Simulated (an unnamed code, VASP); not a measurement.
# Cross-check of Ti2SNO (Ti2NOS MXene monolayer) between VASP and the unnamed code

Wanted: the spread between two codes on one cell, functional and k mesh. The cell is taken from a series of runs on this material, whose earlier steps may have relaxed, scaled, displaced or heated it; both programs get it as it stands.

Program: the unnamed code. Level of theory: plane waves, with VASP 6.6.1 beside it; RPBE with D3(BJ). Results are calculated unless marked as measured.

### 1. The starting structure

The cell holds 5 atoms: 1 S, 2 Ti, 1 N and 1 O. Its edges and angles: a = 2.937 Å, b = 2.937 Å, c = 22.933 Å, α = 90.0°, β = 90.0°, γ = 120.0°. Vacuum lies along c.

### 2. VASP: single point, RPBE with D3(BJ)

A single point takes one fixed geometry, so differences don't come from the geometry; what else differs is listed under the comparison.

Lines of VASP's logs that name or quote its potential files are left out.

Contents of INCAR:

```
SYSTEM = Ti2SNO
PREC = Accurate
ENCUT = 520
EDIFF = 1E-06
NELM = 120
ISMEAR = -1
SIGMA = 0.05
LREAL = .FALSE.
ALGO = Normal
GGA = RP
IVDW = 12
NBANDS = 26
LASPH = .TRUE.
LORBIT = 11
LWAVE = .FALSE.
LCHARG = .FALSE.
ISIF = 2
LDIPOL = .TRUE.
IDIPOL = 3
DIPOL = 0.5 0.5 0.509
LVHAR = .TRUE.
GGA_COMPAT = .FALSE.
NELMDL = -8
KPAR = 2
```

Contents of POSCAR:

```
Ti2SNO
1.0
    2.9371965275      0.0000000000      0.0000000000
   -1.4685982638      2.5436868088      0.0000000000
    0.0000000000      0.0000000000     22.9328647509
S Ti N O
1 2 1 1
Direct
    0.3333333333      0.6666666667      0.3924498791
    0.6666666666      0.3333333334      0.4622497883
    0.3333333333      0.6666666667      0.5646286146
    1.0000000000      0.0000000000      0.5125185449
    0.6666666666      0.3333333334      0.6075501209
```

Contents of KPOINTS:

```
Automatic mesh
0
Gamma
18 18 1
0 0 0
```

The projector-augmented-wave data sets are S, Ti_sv, N and O (PBE family, release 64).

Command:

```console
mpirun -np 2 vasp_std
```

Numbers of over 12 decimals in the logs are rounded to 6 here.

The program printed:

```text
[banner, memory and clock lines left out]
running    2 mpi-ranks, on    1 nodes
 distrk:  each k-point on    1 cores,    2 groups
 distr:  one band on    1 cores,    1 groups

 POSCAR found type information on POSCAR S TiN O
 POSCAR found :  4 types and       5 ions
|                                                                             |
|               ----> ADVICE to this user running VASP <----                  |
|                                                                             |
|     You enforced a specific xc type in the INCAR file but a different       |
|     [... a line on the potential file left out ...]
|     I HOPE YOU KNOW WHAT YOU ARE DOING!                                     |
|                                                                             |

 LDA part: xc-table for (Slater+PW92), standard interpolation
 POSCAR, INCAR and KPOINTS ok, starting setup
 FFT: planning ... GRIDC
 FFT: planning ... GRID_SOFT
 FFT: planning ... GRID
 WAVECAR not read
 entering main loop
       N       E                     dE             d eps       ncg     rms          rms(c)
DAV:   1     0.513530794475E+03    0.51353E+03   -0.21132E+04  2164   0.147E+03
DAV:   2     0.313708728359E+02   -0.48216E+03   -0.47386E+03  2214   0.445E+02
DAV:   3    -0.430213938427E+02   -0.74392E+02   -0.73523E+02  3080   0.167E+02
DAV:   4    -0.493196130371E+02   -0.62982E+01   -0.62877E+01  3128   0.426E+01
DAV:   5    -0.497828310240E+02   -0.46322E+00   -0.46318E+00  2792   0.932E+00
DAV:   6    -0.497959855669E+02   -0.13155E-01   -0.13154E-01  3020   0.194E+00
DAV:   7    -0.497965536532E+02   -0.56809E-03   -0.56808E-03  2816   0.285E-01
DAV:   8    -0.497965610950E+02   -0.74418E-05   -0.74419E-05  2994   0.445E-02    0.289E+01
DAV:   9    -0.408958129869E+02    0.89007E+01   -0.80371E+01  2456   0.813E+01    0.125E+01
DAV:  10    -0.411740201490E+02   -0.27821E+00   -0.48810E+01  2842   0.451E+01    0.970E+00
DAV:  11    -0.398957900589E+02    0.12782E+01   -0.98260E+00  2968   0.261E+01    0.491E+00
DAV:  12    -0.400353523075E+02   -0.13956E+00   -0.51543E+00  3036   0.150E+01    0.337E+00
DAV:  13    -0.398663634537E+02    0.16899E+00   -0.16726E+00  2814   0.174E+01    0.169E+00
DAV:  14    -0.398492633295E+02    0.17100E-01   -0.22771E-01  2650   0.373E+00    0.951E-01
[...]
DAV:  24    -0.398405593799E+02   -0.62743E-04   -0.54451E-06  1754   0.132E-02    0.304E-03
DAV:  25    -0.398405849094E+02   -0.25529E-04   -0.13637E-06  1486   0.676E-03    0.163E-03
DAV:  26    -0.398405937870E+02   -0.88776E-05   -0.50226E-07  1324   0.447E-03    0.737E-04
DAV:  27    -0.398405986550E+02   -0.48681E-05   -0.37760E-07  1272   0.300E-03    0.717E-04
DAV:  28    -0.398405998614E+02   -0.12064E-05   -0.86615E-08  1064   0.227E-03    0.495E-04
DAV:  29    -0.398406024977E+02   -0.26364E-05   -0.27984E-07  1264   0.260E-03    0.450E-04
DAV:  30    -0.398406035008E+02   -0.10031E-05   -0.57869E-08  1044   0.158E-03    0.271E-04
DAV:  31    -0.398406039046E+02   -0.40383E-06   -0.22677E-08  1014   0.804E-04
   1 F= -.49301085E+02 E0= -.49293861E+02  d E =-.144487E-01
```

OUTCAR, selected parts (step 2):

```text
ion  position               nearest neighbor table
   1  0.333  0.667  0.392-   2 2.33   2 2.33   2 2.33
   2  0.667  0.333  0.462-   4 2.05   4 2.05   4 2.05   1 2.33   1 2.33   1 2.33   3 2.90   3 2.90
                             3 2.90
   3  0.333  0.667  0.565-   5 1.96   5 1.96   5 1.96   4 2.07   4 2.07   4 2.07   2 2.90   2 2.90
                             2 2.90
   4  0.000  0.000  0.513-   2 2.05   2 2.05   2 2.05   3 2.07   3 2.07   3 2.07
   5  0.667  0.333  0.608-   3 1.96   3 1.96   3 1.96

  LATTYP: Found a hexagonal cell.
 ALAT       =     2.9371965275
 C/A-ratio  =     7.8077392970

 Subroutine GETGRP returns: Found  6 space group operations
 (whereof  6 operations were pure point group operations)

The static configuration has the point symmetry C_3v.

 Found     37 irreducible k-points:

   k-points           NKPTS =     37   k-points in BZ     NKDIM =     37   number of bands    NBANDS=     26

   dimension x,y,z NGX =    24 NGY =   24 NGZ =  180
   dimension x,y,z NGXF=    48 NGYF=   48 NGZF=  360

   ENCUT  =  520.0 eV  38.22 Ry    6.18 a.u.   5.46  5.46 42.64*2*pi/ulx,y,z

   NELECT =      41.0000    total number of electrons

 k-points in reciprocal lattice and weights: Automatic mesh
   0.00000000  0.00000000  0.00000000       0.003
   0.05555556  0.00000000  0.00000000       0.019
   0.11111111  0.00000000  0.00000000       0.019
   0.16666667  0.00000000  0.00000000       0.019
   0.22222222  0.00000000  0.00000000       0.019
   0.27777778 -0.00000000  0.00000000       0.019
   0.33333333 -0.00000000  0.00000000       0.019
   0.38888889  0.00000000  0.00000000       0.019
   0.44444444  0.00000000  0.00000000       0.019
[...]
0.33333333  0.27777778  0.00000000       0.037
   0.33333333  0.33333333  0.00000000       0.006

 dipolmoment           0.000000      0.000000      0.027668 electrons x Angstroem

 average (electrostatic) potential at core
       1 -92.3935       2 -81.9846       3 -83.0724       4 -70.6918       5 -76.9314

 E-fermi :  -0.9287

 k-point     1 :       0.0000    0.0000    0.0000
  band No.  band energies     occupation
    ...
     14      -6.4420      2.00000
     15      -5.4429      2.00000
     16      -4.2592      2.00000
     17      -4.2592      2.00000
     18      -3.5692      2.00000
     19      -0.7527      0.05758
     20      -0.7527      0.05758
     21      -0.5233      0.00060
     22      -0.5233      0.00060
     23      -0.4083      0.00006
    ...

 k-point     2 :       0.0556    0.0000    0.0000
  band No.  band energies     occupation
    ...
     16      -4.5051      2.00000
     17      -4.2874      2.00000
     18      -3.4558      2.00000
     19      -1.1877      1.98881
     20      -1.0000      1.61263
     21      -0.5621      0.00131
     22      -0.2591      0.00000
     23      -0.1151      0.00000
     24       0.7186      0.00000
     25       0.7575      0.00000
    ...

 k-point     3 :       0.1111    0.0000    0.0000
  band No.  band energies     occupation
    ...
     16      -4.8905      2.00000
     17      -4.3691      2.00000
     18      -3.4190      2.00000
     19      -1.7998      2.00000
     20      -1.2644      1.99758
     21      -0.7553      0.06048
     22       0.0027      0.00000
     23       0.1914      0.00000
     24       0.7204      0.00000
     25       0.8972      0.00000
    ...

 Edisp (eV)   -9.46048

  Total       0.09062     0.09062     0.05215    -0.00000    -0.00000     0.00000
  in kB       0.84739     0.84739     0.48769    -0.00000    -0.00000     0.00000
  external pressure =        0.73 kB  Pullay stress =        0.00 kB

  energy-cutoff  :      520.00
  volume of cell :      171.34
      direct lattice vectors                 reciprocal lattice vectors
     2.937196527  0.000000000  0.000000000     0.340460705  0.196565080  0.000000000
    -1.468598264  2.543686809  0.000000000     0.000000000  0.393130159  0.000000000
     0.000000000  0.000000000 22.932864751     0.000000000  0.000000000  0.043605542

 POSITION                                       TOTAL-FORCE (eV/Angst)
 -----------------------------------------------------------------------------------
     -0.00000      1.69579      9.00000        -0.000000      0.000000      0.020777
      1.46860      0.84790     10.60071         0.000000     -0.000000     -0.051391
     -0.00000      1.69579     12.94855         0.000000      0.000000     -0.051664
      0.00000      0.00000     11.75352         0.000000      0.000000      0.003069
      1.46860      0.84790     13.93286        -0.000000      0.000000      0.079209
 -----------------------------------------------------------------------------------
    total drift:                                0.000001     -0.000001     -0.000190

  FREE ENERGIE OF THE ION-ELECTRON SYSTEM (eV)
  ---------------------------------------------------
  free  energy   TOTEN  =       -49.3010849757 eV

  energy  without entropy=      -49.2866363237  energy(sigma->0) =      -49.29386065

 vacuum level on the upper side and lower side of the slab         5.144         4.475

 total charge
# of ion       s       p       d       tot
------------------------------------------
    1        1.378   2.389   0.000   3.767
    2        2.212   6.276   2.093  10.581
    3        2.211   6.289   1.928  10.428
    4        1.267   2.555   0.000   3.822
    5        1.585   3.464   0.000   5.049
--------------------------------------------------
tot          8.654  20.972   4.021  33.647

[... 3 further parts left out ...]
```

This run has no spin polarisation, so a moment on Ti, if there is one, isn't seen. Its electron count is odd, so without a moment it is a metal by construction.

### 3. The unnamed code: single point, RPBE with D3(BJ)

The unnamed code runs on its default PAW (the set named soft_2) files.

The same cell, functional, mesh and smearing now go to the unnamed code, which takes its cutoff from its data sets.

Contents of input.yaml:

```yaml
crystal:
  lattice:
    - [2.9371965275, 0.0, 0.0]
    - [-1.4685982638, 2.5436868088, 0.0]
    - [0.0, 0.0, 22.9328647509]
  atoms:
    - { symbol: S, position: [0.3333333333, 0.6666666667, 0.3924498791] }
    - { symbol: Ti, position: [0.6666666667, 0.3333333333, 0.4622497883] }
    - { symbol: "N", position: [0.0, 0.0, 0.5125185449] }
    - { symbol: Ti, position: [0.3333333333, 0.6666666667, 0.5646286146] }
    - { symbol: O, position: [0.6666666667, 0.3333333333, 0.6075501209] }
kpoints:
  mp_grid: { grid: [18, 18, 1] }
  band_path:
    path: [[0, 0, 0], [0.5, 0, 0], [0.33333333, 0.33333333, 0], [0, 0, 0]]
    npoints: 16
hamiltonian:
  xc: rpbe
  dispersion: d3bj
scf:
  occupations: { method: fermi_dirac, width: 0.05 }
  convergence: { dr2_threshold: 1.0e-10 }
efield:
  axis: 3
  dipole_correction: true
  ramp_position: 0.97
  ramp_width: 0.06
  amplitude: 0
output:
  dos: { projected: true, e_range: [-6, 5] }
  bader: true
  write_potential: true
  write_density: true
  volumetric_format: npy
  elf: true
```

Command:

```console
dft run input.yaml --threads 2 --pin off --max-ram 3072MiB --backend cpu --events-out ev --progress --plain --runs-dir out
```

The program printed:

```text
Engine: dft, aarch64-unknown-linux-gnu
Pseudopotentials: kind: paw
Pseudopotential: S, paw, valence charge 6, recommended cutoff 420 eV (normal), S.paw
Pseudopotential: Ti, paw, valence charge 12, recommended cutoff 420 eV (normal), Ti.paw
Pseudopotential: N, paw, valence charge 5, recommended cutoff 420 eV (normal), N.paw
Pseudopotential: O, paw, valence charge 6, recommended cutoff 420 eV (normal), O.paw
Functional definition: RPBE
  parameter kappa = 0.804
  parameter beta = 0.066725
  exchange = rpbe_x(kappa = kappa, mu = beta*pi^2/3)
  correlation = pbe_c(beta = beta)
Crystal: 5 atoms, lattice volume = 171.338 Å³
Basis set: ecut = 420 eV, 3293 PW (Γ)
Bands: 26, of which v1, the nominal top of the filled ones, is band 21 counted from 1 (20 counted from 0)
Symmetry: 6 space group operations
Space group: P3m1 (ITA 156), of the structure as read, at distance tolerance 5.6e-5 Å
k-points: 37 of 324 (time reversal used)
Non-local potential: S, projectors of the file, l = 0: 2, l = 1: 2, l = 2: 2
Non-local potential: Ti, projectors of the file, l = 0: 3, l = 1: 2, l = 2: 3, l = 3: 1
Non-local potential: N, projectors of the file, l = 0: 2, l = 1: 2, l = 2: 1
Non-local potential: O, projectors of the file, l = 0: 2, l = 1: 2, l = 2: 1
PAW form: soft (Blöchl's): semilocal exchange-correlation on the pseudo side does not see the compensation charge
PAW frozen core: S, regenerated for the run's functional, and the local potential with it (the file was generated under x = pbe(κ = 0.804, μ = 0.219515), c = pbe(β = 0.066725))
PAW frozen core: Ti, regenerated for the run's functional, and the local potential with it (the file was generated under x = pbe(κ = 0.804, μ = 0.219515), c = pbe(β = 0.066725))
PAW frozen core: N, regenerated for the run's functional, and the local potential with it (the file was generated under x = pbe(κ = 0.804, μ = 0.219515), c = pbe(β = 0.066725))
PAW frozen core: O, regenerated for the run's functional, and the local potential with it (the file was generated under x = pbe(κ = 0.804, μ = 0.219515), c = pbe(β = 0.066725))
PAW one-centre angular grid: S, 110 points (default); XC on 64 Gauss nodes
PAW one-centre angular grid: Ti, 590 points (default); XC on 64 Gauss nodes
PAW one-centre angular grid: N, 110 points (default); XC on 64 Gauss nodes
PAW one-centre angular grid: O, 110 points (default); XC on 64 Gauss nodes
Initial density: superposition of atomic densities (neutral atoms: chi_scale 0, normalization atom), corrected by the library's trained network
Initial wavefunctions: pseudopotential atomic-orbital guess
Functional: x = rpbe, c = pbe(β = 0.066725)
SCF iter   1: F=—  HF=-6883.926858 eV  |F-HF|=—  |Δ(HF+E_count)|=         —  Δρ=5.88e-3  dr2=1.90e-1  ethr=1.77e-3  p=-0.020 e·Å  D=-2.07e-2 V/Å  ΔV_dip=0.48 eV  dr2_dipole=2.20e-3  V_vac-E_F(+/−)=5.90/5.42 eV  ⟨swp⟩=7.4  Hψ=5147  notcnv=0
efield: sawtooth ramp at fractional position 0.9700 (set: `efield.ramp_position`, or a place that a band, a saddle search or an elastic batch's reference lends), width 0.0600; the density the first Hamiltonian is built on has a dipole p = -0.020 e·Å; the dipole correction subtracts the counter field D = -2.07e-2 V/Å, which shifts the + side's vacuum level by +0.48 eV against the − side's; the planar-averaged density in the ramp window peaks in size at 1.5e-5 e/Å³
preconditioner: auto → LDOS  [metal: Δε(μ)=0.086 eV  Ē_g=8.875 eV  σ=0.050 eV  W_gap=0.40  n_scr=14 (ndim 8)  ℏωp=14.2 eV  f_vac=0.652  D(μ)=1.66/eV (n_scr^D=8)  β→1.0]
SCF iter   2: F=—  HF=-6883.912669 eV  |F-HF|=—  |Δ(HF+E_count)|=   1.42e-2  Δρ=4.84e-3  dr2=8.16e-2  ethr=4.64e-4  p=-0.026 e·Å  D=-2.69e-2 V/Å  ΔV_dip=0.62 eV  dr2_dipole=1.32e-3  V_vac-E_F(+/−)=6.11/5.49 eV  ⟨swp⟩=2.7  Hψ=1886  notcnv=0  defer=9
SCF iter   3: F=—  HF=-6883.902095 eV  |F-HF|=—  |Δ(HF+E_count)|=   1.06e-2  Δρ=1.00e-3  dr2=2.94e-3  ethr=1.99e-4  p=-0.025 e·Å  D=-2.61e-2 V/Å  ΔV_dip=0.60 eV  dr2_dipole=6.78e-5  V_vac-E_F(+/−)=6.04/5.44 eV  ⟨swp⟩=2.1  Hψ=1575  notcnv=0  defer=9
SCF iter   4: F=—  HF=-6883.901732 eV  |F-HF|=—  |Δ(HF+E_count)|=   3.63e-4  Δρ=2.71e-4  dr2=1.22e-4  ethr=7.17e-6  p=-0.025 e·Å  D=-2.67e-2 V/Å  ΔV_dip=0.61 eV  dr2_dipole=7.66e-8  V_vac-E_F(+/−)=6.05/5.44 eV  ⟨swp⟩=2.9  Hψ=1771  notcnv=0  defer=9
SCF iter   5: F=—  HF=-6883.901747 eV  |F-HF|=—  |Δ(HF+E_count)|=   1.49e-5  Δρ=6.27e-5  dr2=1.66e-5  ethr=2.97e-7  p=-0.025 e·Å  D=-2.67e-2 V/Å  ΔV_dip=0.61 eV  dr2_dipole=1.03e-6  V_vac-E_F(+/−)=6.05/5.43 eV  ⟨swp⟩=2.1  Hψ=1422  notcnv=0  defer=9
SCF iter   6: F=—  HF=-6883.901752 eV  |F-HF|=—  |Δ(HF+E_count)|=   4.22e-6  Δρ=1.26e-5  dr2=2.16e-7  ethr=4.05e-8  p=-0.025 e·Å  D=-2.67e-2 V/Å  ΔV_dip=0.61 eV  dr2_dipole=2.58e-9  V_vac-E_F(+/−)=6.04/5.43 eV  ⟨swp⟩=2.5  Hψ=1488  notcnv=0  defer=9
SCF iter   7: F=—  HF=-6883.901752 eV  |F-HF|=—  |Δ(HF+E_count)|=   4.33e-9  Δρ=4.38e-6  dr2=2.26e-8  ethr=5.27e-10  p=-0.025 e·Å  D=-2.68e-2 V/Å  ΔV_dip=0.61 eV  dr2_dipole=3.41e-10  V_vac-E_F(+/−)=6.04/5.43 eV  ⟨swp⟩=3.2  Hψ=2083  notcnv=0  defer=9
SCF iter   8: F=—  HF=-6883.901752 eV  |F-HF|=—  |Δ(HF+E_count)|=   4.10e-8  Δρ=1.02e-6  dr2=1.07e-9  ethr=5.51e-11  p=-0.025 e·Å  D=-2.68e-2 V/Å  ΔV_dip=0.61 eV  dr2_dipole=3.68e-11  V_vac-E_F(+/−)=6.05/5.43 eV  ⟨swp⟩=2.5  Hψ=1749  notcnv=0  defer=9
SCF iter   9: F=—  HF=-6883.901752 eV  |F-HF|=—  |Δ(HF+E_count)|=   2.93e-9  Δρ=3.25e-7  dr2=3.72e-10  ethr=1.00e-12  p=-0.025 e·Å  D=-2.68e-2 V/Å  ΔV_dip=0.61 eV  dr2_dipole=2.68e-12  V_vac-E_F(+/−)=6.05/5.43 eV  ⟨swp⟩=7.2  Hψ=3507  notcnv=0
SCF iter  10: F=-6883.901752 eV  HF=-6883.901752 eV  |F-HF|=1.82e-11  |Δ(HF+E_count)|=  1.82e-12  Δρ=8.25e-8  dr2=8.62e-12  ethr=1.00e-12  p=-0.025 e·Å  D=-2.68e-2 V/Å  ΔV_dip=0.61 eV  dr2_dipole=4.16e-13  V_vac-E_F(+/−)=6.05/5.43 eV  ⟨swp⟩=1.2  Hψ=2654  notcnv=0
SCF 1 converged in 10 iterations: F = -6883.901752 eV  dr2 = 8.62e-12
  greatest PAW one-centre occupation: 0.999 electrons in one spin orbital (limit 2), on the Ti atom at site 3 (counted from 0), in its partial waves of l = 0
NSCF: frozen V_eff on 49 k-points
efield: sawtooth ramp at fractional position 0.9700 (kept from the solve that this one continues, or follows in the run), width 0.0600; the density the first Hamiltonian is built on has a dipole p = -0.025 e·Å; the dipole correction subtracts the counter field D = -2.68e-2 V/Å, which shifts the + side's vacuum level by +0.61 eV against the − side's; the planar-averaged density in the ramp window peaks in size at 4.2e-6 e/Å³
WARN: The output density's exchange-correlation potential varies sharply where the density is thin. Do not read a vacuum level from v_tot or v_xc, or from such a field of the output density. On a cell that repeats whose density bears no net charge and no dipole along the vacuum's axis use v_es (v_loc + v_h of the components); under efield.dipole_correction with no amplitude use v_es + v_field, which holds any externa [...]
SCF converged after 10 iterations
Free energy (F): -6883.901752 eV
Harris-Foulkes:  -6883.901752 eV  (|F-HF|=1.82e-11)
Internal energy: -6883.887326 eV  (E = F + TS)
E sigma→0 (E₀):  -6883.894539 eV
Entropy (-TS):   -0.014426 eV (-2.885 meV/atom)
Fermi energy:    0.501185 eV
Dipole field:    D = -0.026773 V/Å  (p = -0.025351 e·Å, saw-weighted, corrected)
Work function:   Φ+ = 6.0450 eV   Φ− = 5.4311 eV
Levels:          The Fermi level and band energies are counted from a zero that moves with the ramp; work functions are not
--- Per-component energies (eV) ---
  E_band       = -787.483127
  E_kinetic    = 974.194721
  E_local      = -45519.923150  (includes V_loc(G=0)·N_el)
  E_nonlocal   = 129.409118
  E_hartree    = 22268.764288
  E_xc         = -434.072308
  E_vxc        = -511.722216  (∫ρ·V_xc dr)
  E_paw        = -2993.922862  (= ΣΔE_a)
  E_vpaw       = -397.209884  (= ΣTr[D̂ρ^β])
  E_aug_tail   = 0.002819  (compensation charges beyond the density's cutoff)
  E_efield     = 0.000339  (sawtooth field / dipole correction)
  E_vefield    = 0.237145  (∫n·V_field dr)
  E_ewald      = 18701.300564
  E_disp       = -9.460555  (pairwise vdW)
  E_core_change = -0.180300  (= ΣΔE_core)
  E_smearing   = -0.014426  (= −TS)
  E_closure    = 0.000000  (closes the sum)
  Σ components = -6883.901752   (vs F -6883.901752, Δ=0.00e0)
--- Band table (eV; the first three rows and the last of 37) ---
  k-point 0: bands = [... 17 lower, -2.1417, 0.6776, 0.6776, 0.9074, 0.9074, 1.0231, 2.1658, 2.1658, ... 1 higher]
  k-point 1: bands = [... 17 lower, -2.0300, 0.2424, 0.4298, 0.8702, 1.1722, 1.3159, 2.1521, 2.1914, ... 1 higher]
  k-point 2: bands = [... 17 lower, -1.9961, -0.3672, 0.1647, 0.6765, 1.4350, 1.6236, 2.1536, 2.3316, ... 1 higher]
  k-point 36: bands = [... 17 lower, -3.4610, -3.2151, -2.3495, 1.6417, 1.6453, 2.3359, 2.7605, 2.9627, ... 1 higher]
--- Bader charges: 5 sites ---
  site symbol  charge [e]  shift [e]
     0      S     -0.7646     0.0005
     1     Ti      1.6332     0.0001
     2      N     -1.7336     0.0011
     3     Ti      1.9874     0.0025
     4      O     -1.1225     0.0020
  estimated error of the sums over rays = 7.2e-4 e
```

It took 96 s on 2 threads of Arm Neoverse N1, shared host.

### 4. Differences

Known differences besides the potentials themselves: the cutoff is 420 eV in the unnamed code and 520 eV in VASP; the unnamed code makes its cores anew for this functional, VASP keeps those of its PBE data sets. Total energies have different zeros and are not compared.

Compared:

```csv
quantity,unnamed code,VASP,difference
"work function, lower of the two faces (eV)",5.43,5.40,+0.03
"work function, higher of the two faces (eV)",6.05,6.07,-0.03
```

Where the cell holds vacuum, a pressure given here is an average over it and none of the material.

### 5. What came out

| Property | Result |
| --- | --- |
| difference in work function, higher of the two faces (single point, RPBE with D3(BJ)) | -0.028 eV |

The difference in work function, higher of the two faces is -0.028 eV (single point, RPBE with D3(BJ)). How closely two codes agree says nothing of how well the functional describes the real material.

[Lines on the potential files, build, host, timing and source positions are cut from VASP's logs without a mark.]

[Logs are printed without paths, hosts, clocks, repeated set-up lines and the standing remarks that a program may print on its own settings, such as how far it seeks lower states.]

[Hosts, paths, dates, database ids (printed as entryN), source tags and the programs' standing remarks are cut or masked in the printed files.]

[VASP runs that did not converge can be left out without a line of their own.]
